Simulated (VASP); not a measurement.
```xyz
2
Lattice="3.0114 0.0000 0.0000 0.0000 3.0177 0.0000 0.0000 0.0000 3.0244" Properties=species:S:1:pos:R:3 pbc="T T T"
Ti     0.0000     0.0000     0.0000
Co     1.5988     1.5089     1.5122
```

The base run (VASP): PBE GGA, plane waves, VASP's PBE PAW potentials (set 64). Numerical set-up: 400 eV cut-off, 11×11×11 Γ-centred mesh, first-order Methfessel-Paxton smearing of 0.10 eV, potentials Ti_sv Co.

One setting is varied; ΔE counts from the base run. The base run took about 70 core-seconds. The timings are rough (shared machines, no repeats); factors under 2 mean little.

Pressures at a finite cut-off, here 400 eV, hold a Pulay part, which wasn't tested here.

| setting | cost over the base run | electronic steps | ΔE (meV/atom) | pressure (GPa) |
|---|---|---|---|---|
| base run | reference | 16 | 0.0 | -7.99 |
| SYMPREC = 1E-3 | within a factor of 2 | 16 | 0.0 | -7.99 |
| ISYM = 1 | within a factor of 2 | 16 | 0.0 | -7.99 |
| ISYM = 0 | ___ | 16 | 0.0 | -7.99 |

### Question
What belongs in the gaps?

### Answer

- ISYM = 0, cost over the base run: about 4 times

Left out are runs that failed, have no time on record or changed the cell.

The compound is TiCo in the CsCl type structure. The cell was not relaxed at this level, it is distorted from the ideal structure.
